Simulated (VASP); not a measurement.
Wanted: the native input for a VASP 6.6.1 run.

```yaml
Task: single point
Functional: PBE
Dispersion: D3(BJ)
Potentials_or_basis: VASP PAW PBE potentials, release 64 (Ta_pv, Se, Te)
Cutoff: 520 eV
k_mesh: 15 × 15 × 1
Occupations: gaussian, width 0.1 eV
Spin: no spin polarisation
Dipole_correction: yes
Further_INCAR_settings: ALGO = Fast; EDIFF = 1e-06; NBANDS = 18
```

The structure of TaTeSe lies in POSCAR:

```
TaTeSe
1.0
    3.5219494110      0.0000000000      0.0000000000
   -1.7609747055      3.0500976607      0.0000000000
    0.0000000000      0.0000000000     32.0000000000
Ta Se Te
1 1 1
Direct
    0.0000000000      0.0000000000      0.5030042127
    0.3333333333      0.6666666667      0.5538311947
    0.6666666667      0.3333333333      0.4431645926
```

The cell was built by a generator and needn't be a form met in nature.

These files were run (other wordings do the same):

INCAR

```
SYSTEM = TaTeSe
ALGO = Fast
DIPOL = 0.5 0.5 0.500
EDIFF = 1E-6
ENCUT = 520
GGA = PE
IDIPOL = 3
ISIF = 2
ISMEAR = 0
IVDW = 12
LASPH = .TRUE.
LCHARG = .TRUE.
LDIPOL = .TRUE.
LELF = .TRUE.
LREAL = .FALSE.
LVACPOTAV = .TRUE.
LVHAR = .TRUE.
LWAVE = .FALSE.
NBANDS = 18
NELM = 80
PREC = Accurate
SIGMA = 0.1
```

KPOINTS

```
k-points
0
G
  15 15 1
  0 0 0
```

Potentials or basis: VASP PAW PBE potentials, release 64 (Ta_pv, Se, Te).

Run with:

```sh
$ cat potpaw_PBE.64/Ta_pv/POTCAR potpaw_PBE.64/Se/POTCAR potpaw_PBE.64/Te/POTCAR > POTCAR
$ mpirun -np 1 vasp_std > vasp.out
```

Results of the run:

| Quantity | Value |
| --- | --- |
| Largest force | 0.109 eV/Å |
| Band gap on the k mesh | none (metal or under the smearing width) |
| Dispersion energy per atom | -0.345 eV |
| Work function of the upper face | 4.70 eV |
| Work function of the lower face | 4.18 eV |

It took 7.7 min on 1 thread of Intel(R) Xeon(R) Platinum 8488C (Sapphire Rapids) (shared host), peak memory 0.59 GiB.
